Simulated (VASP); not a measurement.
Method: LDA (Ceperley-Alder, Perdew-Zunger), VASP's LDA PAW potentials (set 64) (plane waves; VASP).

The input files of a VASP run:

File POSCAR:
```
TiN
1
   -0.0000000000     2.0881107321     2.0881107321
    2.0881107321    -0.0000000000     2.0881107321
    2.0881107321     2.0881107321     0.0000000000
Ti N
1 1
Direct
  0.0000000000   1.0000000000   1.0000000000
  0.5000000000   0.5000000000   0.5000000000
```

INCAR:
```
SYSTEM = TiN
PREC = Accurate
ENCUT = 520
EDIFF = 1E-6
NELM = 100
ALGO = Normal
LREAL = .FALSE.
LASPH = .TRUE.
ISMEAR = 1
SIGMA = 0.1
LMAXMIX = 4
LWAVE = .FALSE.
LCHARG = .FALSE.
IBRION = 2
ISIF = 3
NSW = 60
EDIFFG = -0.01
```

### KPOINTS
```
kpoints
0
G
 14 14 14
```

POTCAR, in this order: Ti_sv N (LDA.64 set). Program: vasp_std.

Question: Estimate the energy per atom (σ→0), band gap (on the k-mesh).

Answer: 
```yaml
energy per atom (σ→0): -10.835 eV/atom
band gap (on the k-mesh): none (metal, semimetal or under 0.01 eV)
```

### OSZICAR
```
...
DAV:   8    -0.217545917892E+02   -0.44580E-01   -0.96275E-01  2688   0.140E+01    0.374E+00
DAV:   9    -0.216737477309E+02    0.80844E-01   -0.21387E-01  2684   0.724E+00    0.101E+00
DAV:  10    -0.216719880466E+02    0.17597E-02   -0.76221E-02  2700   0.424E+00    0.693E-01
DAV:  11    -0.216695193945E+02    0.24687E-02   -0.10718E-02  2648   0.164E+00    0.118E-01
DAV:  12    -0.216694570357E+02    0.62359E-04   -0.98488E-04  3816   0.450E-01    0.406E-02
DAV:  13    -0.216694480172E+02    0.90184E-05   -0.10127E-04  3040   0.139E-01    0.837E-03
DAV:  14    -0.216694481199E+02   -0.10262E-06   -0.34235E-06  2616   0.211E-02
   1 F= -.21669448E+02 E0= -.21669347E+02  d E =-.216694E+02
```

The compound is TiN in the rock salt structure. It was relaxed first. The start is the result of an earlier pass. The electron count is odd and the run is not spin-polarised, which forces a metal.
